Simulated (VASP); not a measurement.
Computed with LDA (Ceperley-Alder, Perdew-Zunger), VASP's LDA PAW potentials (set 64) (plane waves; VASP 6.6.1).

VASP input:

POSCAR:
```
Ga2BiAs
1
    2.0985596411     1.2116041540     6.8926079630
   -2.0985596411     1.2116041540     6.8926079630
   -0.0000000000    -2.4232083080     6.8926079630
Ga Bi As
2 1 1
Direct
  0.1169278591   0.1169278591   0.1169278591
  0.6325573927   0.6325573927   0.6325573927
  0.5012865740   0.5012865740   0.5012865740
  0.9992181742   0.9992181742   0.9992181742
```

KPOINTS:
```
Automatic mesh
0
Gamma
8 8 8
0 0 0
```

**INCAR**
```
ALGO  =  Normal
EDIFF  =  1E-6
EDIFFG  =  -0.02
ENCUT  =  400
IBRION  =  2
ISIF  =  3
ISMEAR  =  1
LASPH  =  .TRUE.
LCHARG  =  .FALSE.
LMAXMIX  =  4
LREAL  =  .FALSE.
LWAVE  =  .FALSE.
NELM  =  100
NSW  =  60
PREC  =  Accurate
SIGMA  =  0.1
SYSTEM  =  Ga2BiAs
```

POTCAR, in this order: Ga_d Bi_d As (LDA.64 set). Program: vasp_std.

Output

OSZICAR:
```
       N       E                     dE             d eps       ncg     rms          rms(c)
DAV:   1     0.347705621789E+03    0.34771E+03   -0.20709E+04  3513   0.214E+03
DAV:   2     0.234659736698E+02   -0.32424E+03   -0.31859E+03  3620   0.478E+02
DAV:   3    -0.160543387546E+02   -0.39520E+02   -0.38469E+02  4173   0.159E+02
DAV:   4    -0.177050884662E+02   -0.16507E+01   -0.16402E+01  4190   0.336E+01
DAV:   5    -0.177554656670E+02   -0.50377E-01   -0.50342E-01  5151   0.565E+00    0.351E+00
DAV:   6    -0.174971701398E+02    0.25830E+00   -0.40631E-01  4400   0.859E+00    0.200E+00
DAV:   7    -0.174293948178E+02    0.67775E-01   -0.22487E-01  4061   0.355E+00    0.504E-01
DAV:   8    -0.174262607672E+02    0.31341E-02   -0.36839E-02  4215   0.223E+00    0.155E-01
DAV:   9    -0.174263622411E+02   -0.10147E-03   -0.42872E-03  5058   0.746E-01    0.776E-02
DAV:  10    -0.174263587242E+02    0.35169E-05   -0.37047E-04  3992   0.161E-01    0.405E-02
DAV:  11    -0.174263640514E+02   -0.53272E-05   -0.91916E-05  4762   0.111E-01    0.789E-03
DAV:  12    -0.174263644116E+02   -0.36022E-06   -0.15860E-05  4052   0.367E-02    0.342E-03
DAV:  13    -0.174263647293E+02   -0.31777E-06   -0.12328E-06  2646   0.911E-03
   1 F= -.17426365E+02 E0= -.17426172E+02  d E =-.174264E+02
       N       E                     dE             d eps       ncg     rms          rms(c)
DAV:   1    -0.174381226857E+02   -0.11758E-01   -0.29092E-01  4448   0.699E+00    0.607E-01
DAV:   2    -0.174293128349E+02    0.88099E-02   -0.29464E-02  4473   0.253E+00    0.261E-01
DAV:   3    -0.174272824733E+02    0.20304E-02   -0.58480E-03  5212   0.938E-01    0.555E-02
DAV:   4    -0.174271666357E+02    0.11584E-03   -0.55086E-04  3741   0.242E-01    0.320E-02
DAV:   5    -0.174271341618E+02    0.32474E-04   -0.72168E-05  4196   0.104E-01    0.880E-03
DAV:   6    -0.174271323521E+02    0.18097E-05   -0.22596E-05  4526   0.682E-02    0.278E-03
DAV:   7    -0.174271324541E+02   -0.10199E-06   -0.26373E-06  3383   0.136E-02
   2 F= -.17427132E+02 E0= -.17426939E+02  d E =-.767725E-03
       N       E                     dE             d eps       ncg     rms          rms(c)
DAV:   1    -0.174304547156E+02   -0.33224E-02   -0.92422E-02  4434   0.396E+00    0.342E-01
DAV:   2    -0.174276590954E+02    0.27956E-02   -0.93671E-03  4470   0.142E+00    0.147E-01
DAV:   3    -0.174270124608E+02    0.64663E-03   -0.18704E-03  5236   0.531E-01    0.311E-02
DAV:   4    -0.174269757955E+02    0.36665E-04   -0.17671E-04  3738   0.137E-01    0.181E-02
DAV:   5    -0.174269655030E+02    0.10293E-04   -0.23418E-05  4196   0.601E-02    0.502E-03
DAV:   6    -0.174269648732E+02    0.62983E-06   -0.72852E-06  3833   0.395E-02
   3 F= -.17426965E+02 E0= -.17426773E+02  d E =-.600144E-03
       N       E                     dE             d eps       ncg     rms          rms(c)
DAV:   1    -0.174290344289E+02   -0.20689E-02   -0.50981E-02  4422   0.296E+00    0.253E-01
DAV:   2    -0.174275130302E+02    0.15214E-02   -0.51065E-03  4459   0.104E+00    0.109E-01
DAV:   3    -0.174271567484E+02    0.35628E-03   -0.10366E-03  5172   0.396E-01    0.228E-02
DAV:   4    -0.174271367384E+02    0.20010E-04   -0.96782E-05  3729   0.102E-01    0.134E-02
DAV:   5    -0.174271311505E+02    0.55879E-05   -0.13007E-05  4204   0.452E-02    0.375E-03
DAV:   6    -0.174271307587E+02    0.39173E-06   -0.40379E-06  3206   0.303E-02
   4 F= -.17427131E+02 E0= -.17426938E+02  d E =-.766029E-03
       N       E                     dE             d eps       ncg     rms          rms(c)
DAV:   1    -0.174288024315E+02   -0.16713E-02   -0.90985E-02  4281   0.270E+00    0.223E-01
DAV:   2    -0.174278293104E+02    0.97312E-03   -0.55687E-03  4548   0.992E-01    0.109E-01
DAV:   3    -0.174274615789E+02    0.36773E-03   -0.10939E-03  5526   0.378E-01    0.253E-02
DAV:   4    -0.174274549303E+02    0.66487E-05   -0.16050E-04  3798   0.112E-01    0.104E-02
DAV:   5    -0.174274531954E+02    0.17348E-05   -0.11537E-05  4447   0.330E-02    0.313E-03
DAV:   6    -0.174274531250E+02    0.70390E-07   -0.85640E-07  2136   0.967E-03
   5 F= -.17427453E+02 E0= -.17427255E+02  d E =-.322366E-03
```

OUTCAR:
```
------------------------ aborting loop because EDIFF is reached ----------------------------------------
  FORCE on cell =-STRESS in cart. coord.  units (eV):
  Direction    XX          YY          ZZ          XY          YZ          ZX
  --------------------------------------------------------------------------------------
  Total        0.0449326      0.0449326      0.0724209     -0.0000000      0.0000000      0.0000000
  in kB        0.6874454      0.6874456      1.1080022     -0.0000000      0.0000000      0.0000000
  external PRESSURE =       0.8276311 kB  Pullay stress =       0.0000000 kB
  volume of cell :      104.72
      direct lattice vectors                 reciprocal lattice vectors
     2.093888574  1.208907311  6.895027932     0.238790166  0.137865546  0.048344015
    -2.093888574  1.208907311  6.895027932    -0.238790166  0.137865546  0.048344015
    -0.000000000 -2.417814622  6.895027932     0.000000000 -0.275731092  0.048344015
 POSITION                                       TOTAL-FORCE (eV/Angst)
 -----------------------------------------------------------------------------------
     -0.00000      0.00000      2.41919        -0.000000      0.000000      0.002425
     -0.00000      0.00000     13.07685         0.000000     -0.000000     -0.010892
     -0.00000      0.00000     10.36689        -0.000000      0.000000      0.005777
     -0.00000      0.00000     20.67830        -0.000000      0.000000      0.002690
 -----------------------------------------------------------------------------------
    total drift:                               -0.000000      0.000018      0.000791
  FREE ENERGIE OF THE ION-ELECTRON SYSTEM (eV)
  ---------------------------------------------------
  free  energy   TOTEN  =       -17.4274531250 eV

  energy  without entropy=      -17.4268588566  energy(sigma->0) =      -17.42725504

 reached required accuracy - stopping structural energy minimisation
```
(Selected blocks of OUTCAR.)

### CONTCAR
```
Ga2BiAs
   1.00000000000000
     2.0938885743357250    1.2089073111409869    6.8950279323269585
    -2.0938885743357250    1.2089073111409869    6.8950279323269585
    -0.0000000000000000   -2.4178146222819739    6.8950279323269585
  Ga              Bi              As
     2     1     1
Direct
     0.1169534613507652    0.1169534613507652    0.1169534613507652
     0.6321872556065855    0.6321872556065855    0.6321872556065855
     0.5011771579063988    0.5011771579063988    0.5011771579063988
     0.9996721251362543    0.9996721251362543    0.9996721251362543
```

OUTCAR:
```
 val. band max:        4.7205084649   @ k =   0.2500   0.2500   0.1250

 cond. band min:       4.8062082380   @ k =   0.2500   0.2500   0.2500


 Fermi energy:         4.7228180929

 k-point     1 :       0.0000    0.0000    0.0000
  band No.  band energies     occupation
      1     -17.8527      2.00000
      2     -17.8526      2.00000
      3     -17.8526      2.00000
      4     -17.7981      2.00000
      5     -17.7981      2.00000
      6     -10.8771      2.00000
      7     -10.8368      2.00000
      8     -10.8368      2.00000
      9     -10.7913      2.00000
     10     -10.7913      2.00000
     11     -10.5504      2.00000
     12     -10.4929      2.00000
     13     -10.4929      2.00000
     14     -10.4495      2.00000
     15     -10.4495      2.00000
     16      -8.2301      2.00000
     17      -6.7219      2.00000
     18      -2.2201      2.00000
     19       2.9648      2.00000
     20       2.9648      2.00000
     21       3.4956      2.00000
     22       4.3205      2.00000
     23       5.0040     -0.00051
     24       5.0040     -0.00051
     25       5.0535     -0.00003
     26       7.5857      0.00000
     27       7.5857      0.00000

 k-point     2 :       0.1250    0.0000    0.0000
  band No.  band energies     occupation
      1     -17.8543      2.00000
      2     -17.8504      2.00000
      3     -17.8499      2.00000
      4     -17.7989      2.00000
      5     -17.7964      2.00000
      6     -10.8780      2.00000
      7     -10.8392      2.00000
      8     -10.8340      2.00000
      9     -10.7923      2.00000
     10     -10.7907      2.00000
     11     -10.5492      2.00000
     12     -10.5001      2.00000
     13     -10.4905      2.00000
     14     -10.4514      2.00000
     15     -10.4503      2.00000
     16      -8.0805      2.00000
     17      -6.6237      2.00000
     18      -2.1471      2.00000
     19       1.6176      2.00000
     20       2.7603      2.00000
     21       2.8002      2.00000
...
```

The bands are metallic at this level: band 23 is empty at Γ but filled elsewhere. The "val. band max" and "cond. band min" lines therefore give only mesh levels on either side of the Fermi energy, not the edges of a gap.

Spin-orbit coupling is left out, though it shifts the bands of the heavy elements here.

The structure comes from a computed database's Ga2BiAs entry (R3m); how it stands against other phases isn't given here. This run relaxes it. Symmetry was kept, so distortions that lower it aren't found. The start is the result of an earlier pass.
